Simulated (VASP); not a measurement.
Computed with optB88-vdW, VASP's PBE PAW potentials (set 64) (plane waves; VASP).

The input files of a VASP run:

### KPOINTS
```
Automatic mesh
0
Gamma
9 9 6
0 0 0
```

### INCAR
```
LREAL = .FALSE.   ! projection in real space or not
IBRION = 2
LASPH = .TRUE.   ! aspherical one-centre terms
GGA = BO
LCHARG = .FALSE.
ALGO = Normal   ! blocked Davidson
PREC = Accurate
NELM = 100   ! most electronic steps
LUSE_VDW = .TRUE.
ISMEAR = 1   ! Methfessel-Paxton
LMAXMIX = 6
ISIF = 4
NSW = 30   ! most ionic steps
EDIFF = 1E-7   ! SCF stop (eV)
SYSTEM = PtTe2
PARAM2 = 0.22
EDIFFG = -0.01   ! ionic stop
SIGMA = 0.1   ! width (eV)
PARAM1 = 0.1833333333
AGGAC = 0.0
LWAVE = .FALSE.
ENCUT = 520
```

POSCAR:
```
PtTe2
1
    2.0837322877    -3.6091297908     0.0000000000
    2.0837322877     3.6091297908    -0.0000000000
    0.0000000000     0.0000000000     5.4874276478
Te Pt
2 1
Direct
  0.3333330000   0.6666670000   0.2575700012
  0.6666670000   0.3333330000   0.7424299988
  0.0000000000   0.0000000000   0.0000000000
```

POTCAR, in this order: Te Pt (PBE.64 set). Program: vasp_std.

The resulting files:

### OSZICAR
```
       N       E                     dE             d eps       ncg     rms          rms(c)
DAV:   1     0.112659434600E+03    0.11266E+03   -0.92394E+03  1884   0.123E+03
DAV:   2    -0.267301809713E+01   -0.11533E+03   -0.11254E+03  2414   0.210E+02
DAV:   3    -0.726458050895E+01   -0.45916E+01   -0.45410E+01  2238   0.449E+01
DAV:   4    -0.733292788638E+01   -0.68347E-01   -0.68333E-01  2662   0.584E+00
DAV:   5    -0.733346720287E+01   -0.53932E-03   -0.53930E-03  2315   0.439E-01    0.106E+01
DAV:   6    -0.714029455699E+01    0.19317E+00   -0.25197E+00  1916   0.144E+01    0.741E+00
DAV:   7    -0.700855738041E+01    0.13174E+00   -0.61814E-01  1930   0.799E+00    0.337E+00
DAV:   8    -0.699291646452E+01    0.15641E-01   -0.67135E-02  1979   0.202E+00    0.998E-01
DAV:   9    -0.699072746256E+01    0.21890E-02   -0.95847E-03  2070   0.941E-01    0.464E-01
DAV:  10    -0.699088273409E+01   -0.15527E-03   -0.16615E-03  2084   0.287E-01    0.763E-02
DAV:  11    -0.699085211741E+01    0.30617E-04   -0.17530E-04  2203   0.113E-01    0.587E-02
DAV:  12    -0.699085014537E+01    0.19720E-05   -0.13622E-05  2196   0.262E-02    0.335E-02
DAV:  13    -0.699084973354E+01    0.41182E-06   -0.51884E-06  1979   0.170E-02    0.670E-03
DAV:  14    -0.699084930702E+01    0.42652E-06   -0.13795E-06  2189   0.112E-02    0.377E-03
DAV:  15    -0.699084930556E+01    0.14559E-08   -0.85962E-08  1210   0.217E-03
   1 F= -.69908493E+01 E0= -.69906579E+01  d E =-.699085E+01
       N       E                     dE             d eps       ncg     rms          rms(c)
DAV:   1    -0.700921848534E+01   -0.18369E-01   -0.77740E-01  1860   0.538E+00    0.606E-01
DAV:   2    -0.700971959765E+01   -0.50111E-03   -0.22038E-02  2126   0.969E-01    0.235E-01
DAV:   3    -0.700938684593E+01    0.33275E-03   -0.59746E-04  2502   0.184E-01    0.154E-01
DAV:   4    -0.700927029908E+01    0.11655E-03   -0.43987E-04  2112   0.147E-01    0.517E-02
DAV:   5    -0.700927503199E+01   -0.47329E-05   -0.50124E-05  1979   0.509E-02    0.135E-02
DAV:   6    -0.700927592988E+01   -0.89789E-06   -0.42278E-06  2302   0.181E-02    0.715E-03
DAV:   7    -0.700927616188E+01   -0.23201E-06   -0.29790E-07  1959   0.517E-03    0.402E-03
DAV:   8    -0.700927614064E+01    0.21244E-07   -0.74055E-08  1105   0.220E-03
   2 F= -.70092761E+01 E0= -.70089736E+01  d E =-.184268E-01
       N       E                     dE             d eps       ncg     rms          rms(c)
DAV:   1    -0.702456515267E+01   -0.15289E-01   -0.25539E+00  1860   0.975E+00    0.118E+00
DAV:   2    -0.702593945010E+01   -0.13743E-02   -0.72345E-02  2105   0.178E+00    0.435E-01
DAV:   3    -0.702481421140E+01    0.11252E-02   -0.21003E-03  2523   0.358E-01    0.270E-01
DAV:   4    -0.702440524926E+01    0.40896E-03   -0.16050E-03  2049   0.277E-01    0.121E-01
DAV:   5    -0.702440663226E+01   -0.13830E-05   -0.21806E-04  1972   0.127E-01    0.379E-02
DAV:   6    -0.702441042949E+01   -0.37972E-05   -0.24334E-05  2284   0.406E-02    0.148E-02
DAV:   7    -0.702441136286E+01   -0.93338E-06   -0.20419E-06  2105   0.108E-02    0.250E-03
DAV:   8    -0.702441123330E+01    0.12957E-06   -0.14050E-07  1259   0.302E-03    0.144E-03
DAV:   9    -0.702441129491E+01   -0.61613E-07   -0.38688E-08  1028   0.189E-03
   3 F= -.70244113E+01 E0= -.70237967E+01  d E =-.335620E-01
       N       E                     dE             d eps       ncg     rms          rms(c)
DAV:   1    -0.702461246623E+01   -0.20123E-03   -0.44569E-02  1860   0.128E+00    0.165E-01
DAV:   2    -0.702462504412E+01   -0.12578E-04   -0.12611E-03  2077   0.241E-01    0.574E-02
DAV:   3    -0.702460588816E+01    0.19156E-04   -0.43659E-05  2516   0.541E-02    0.347E-02
DAV:   4    -0.702460058621E+01    0.53020E-05   -0.28276E-05  2042   0.375E-02    0.190E-02
DAV:   5    -0.702460065916E+01   -0.72955E-07   -0.50133E-06  1986   0.209E-02    0.515E-03
DAV:   6    -0.702460093140E+01   -0.27224E-06   -0.52544E-07  2077   0.577E-03    0.207E-03
DAV:   7    -0.702460098954E+01   -0.58136E-07   -0.38379E-08  1021   0.149E-03
   4 F= -.70246010E+01 E0= -.70239666E+01  d E =-.337517E-01
       N       E                     dE             d eps       ncg     rms          rms(c)
DAV:   1    -0.703314265560E+01   -0.85417E-02   -0.38522E-01  1916   0.438E+00    0.599E-01
DAV:   2    -0.702821346094E+01    0.49292E-02   -0.16287E-02  2007   0.100E+00    0.309E-01
DAV:   3    -0.702720914342E+01    0.10043E-02   -0.22349E-03  2168   0.427E-01    0.144E-01
DAV:   4    -0.702686824785E+01    0.34090E-03   -0.10299E-03  2119   0.236E-01    0.118E-01
DAV:   5    -0.702684572199E+01    0.22526E-04   -0.13231E-04  2119   0.990E-02    0.179E-02
DAV:   6    -0.702684773966E+01   -0.20177E-05   -0.95160E-06  2303   0.214E-02    0.925E-03
DAV:   7    -0.702684800174E+01   -0.26207E-06   -0.44819E-07  2098   0.545E-03    0.585E-03
DAV:   8    -0.702684811704E+01   -0.11530E-06   -0.17623E-07  1448   0.348E-03    0.106E-03
DAV:   9    -0.702684813689E+01   -0.19849E-07   -0.23538E-08   972   0.135E-03
   5 F= -.70268481E+01 E0= -.70261942E+01  d E =-.224715E-02
       N       E                     dE             d eps       ncg     rms          rms(c)
DAV:   1    -0.702986822444E+01   -0.30201E-02   -0.16036E-01  1930   0.283E+00    0.385E-01
DAV:   2    -0.702782533428E+01    0.20429E-02   -0.67351E-03  2000   0.644E-01    0.197E-01
DAV:   3    -0.702740891063E+01    0.41642E-03   -0.92686E-04  2175   0.275E-01    0.919E-02
DAV:   4    -0.702726840411E+01    0.14051E-03   -0.42359E-04  2098   0.151E-01    0.758E-02
DAV:   5    -0.702725914886E+01    0.92552E-05   -0.54570E-05  2126   0.634E-02    0.114E-02
DAV:   6    -0.702726000584E+01   -0.85698E-06   -0.39152E-06  2289   0.138E-02    0.597E-03
DAV:   7    -0.702726012735E+01   -0.12151E-06   -0.17998E-07  1549   0.362E-03    0.361E-03
DAV:   8    -0.702726018994E+01   -0.62583E-07   -0.68001E-08  1140   0.222E-03
   6 F= -.70272602E+01 E0= -.70266012E+01  d E =-.265920E-02
```

### OUTCAR
```
------------------------ aborting loop because EDIFF is reached ----------------------------------------
  FORCE on cell =-STRESS in cart. coord.  units (eV):
  Direction    XX          YY          ZZ          XY          YZ          ZX
  --------------------------------------------------------------------------------------
  Total       -1.0462107     -1.0462105     -1.0459637     -0.0000000      0.0000000      0.0000000
  in kB      -20.3089050    -20.3089021    -20.3041111     -0.0000000      0.0000000      0.0000000
  external PRESSURE =     -20.3073061 kB  Pullay stress =       0.0000000 kB
  volume of cell :       82.54
      direct lattice vectors                 reciprocal lattice vectors
     2.054400477 -3.558325750 -0.000000000     0.243380006 -0.140515522  0.000000000
     2.054400477  3.558325750  0.000000000     0.243380006  0.140515522 -0.000000000
     0.000000000  0.000000000  5.645240102     0.000000000 -0.000000000  0.177140384
  FREE ENERGIE OF THE ION-ELECTRON SYSTEM (eV)
  ---------------------------------------------------
  free  energy   TOTEN  =        -7.0272601899 eV

  energy  without entropy=       -7.0252833401  energy(sigma->0) =       -7.02660124

 reached required accuracy - stopping structural energy minimisation
```
(Selected blocks of OUTCAR.)

### CONTCAR
```
PtTe2
   1.00000000000000
     2.0544004771722579   -3.5583257501654582   -0.0000000000000000
     2.0544004771722579    3.5583257501654582    0.0000000000000000
     0.0000000000000000    0.0000000000000001    5.6452401017767393
  Te              Pt
     2     1
Direct
     0.3333330000000032    0.6666669999999968    0.2458575108073746
     0.6666669999999968    0.3333330000000032    0.7541424891926253
     0.0000000000000000    0.0000000000000000    1.0000000000000000
```

The compound is PtTe2 in the 1T layered structure. This cell is one point of a volume scan, at 1.06 of the reference volume. Symmetry was kept, so distortions that lower it aren't found.
